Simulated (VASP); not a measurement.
A convergence study with VASP on CsPbCl3 (space group no. 221 when undisturbed): a few settings are varied, all else stays as given below, so the limit is that of these other settings. One atom is moved off its site, so that forces are finite.

```xyz
5
Lattice="5.6380 0.0000 0.0000 0.0000 5.6380 0.0000 0.0000 0.0000 5.6380" Properties=species:S:1:pos:R:3 pbc="T T T"
Cs     0.0000     0.0000     0.0500
Pb     2.8190     2.8190     2.8190
Cl     2.8190     0.0000     2.8190
Cl     0.0000     2.8190     2.8190
Cl     2.8190     2.8190     0.0000
```

Computed with PBE GGA, VASP's PBE PAW potentials (set 64) (plane waves; VASP). The last row used: 300 eV cut-off, 5×5×5 Γ-centred mesh, Fermi-Dirac smearing of 0.020 eV, potentials Cs_sv Pb_d Cl.

Unless said otherwise, spin-orbit coupling is left out, though it shifts the bands of the heavy elements here. Gaps are read on the run's mesh, which lacks the R point, where the band edges of cubic CsPbCl3 lie, so they come out well above the true PBE gap. E is the energy extrapolated to zero smearing, the mean of the free energy and the energy without the entropy term.

```json
[
 {"setting": "SIGMA = 1.0", "E (eV/atom)": "?", "pressure (GPa)": "?", "largest force (eV/Å)": "?", "gap on the mesh (eV)": "?", "irreducible k-points": "18"},
 {"setting": "SIGMA = 0.5", "E (eV/atom)": "?", "pressure (GPa)": "?", "largest force (eV/Å)": "?", "gap on the mesh (eV)": "?", "irreducible k-points": "18"},
 {"setting": "SIGMA = 0.2", "E (eV/atom)": "-3.5061", "pressure (GPa)": "0.90", "largest force (eV/Å)": "0.013", "gap on the mesh (eV)": "3.002", "irreducible k-points": "18"},
 {"setting": "SIGMA = 0.1", "E (eV/atom)": "-3.5061", "pressure (GPa)": "0.90", "largest force (eV/Å)": "0.013", "gap on the mesh (eV)": "3.002", "irreducible k-points": "18"},
 {"setting": "SIGMA = 0.02", "E (eV/atom)": "-3.5061", "pressure (GPa)": "0.90", "largest force (eV/Å)": "0.013", "gap on the mesh (eV)": "3.002", "irreducible k-points": "18"}
]
```

Problem. Some entries are withheld; supply them.

Solution. 
- SIGMA = 1.0, E (eV/atom): -3.3461
- SIGMA = 1.0, pressure (GPa): 2.28
- SIGMA = 1.0, largest force (eV/Å): 0.010
- SIGMA = 1.0, gap on the mesh (eV): 3.072
- SIGMA = 0.5, E (eV/atom): -3.4912
- SIGMA = 0.5, pressure (GPa): 0.97
- SIGMA = 0.5, largest force (eV/Å): 0.012
- SIGMA = 0.5, gap on the mesh (eV): 3.009

At SIGMA = 1.0 VASP warned that the highest band is occupied, so the values of that row also carry an error from too few bands.

Left out are rungs that failed or repeat a setting and relaxations that didn't move; long series are thinned to 24 rows.

The structure is a typed CsPbCl3 crystal (space group no. 221). The cell was not relaxed at this level, it is distorted from the ideal structure.
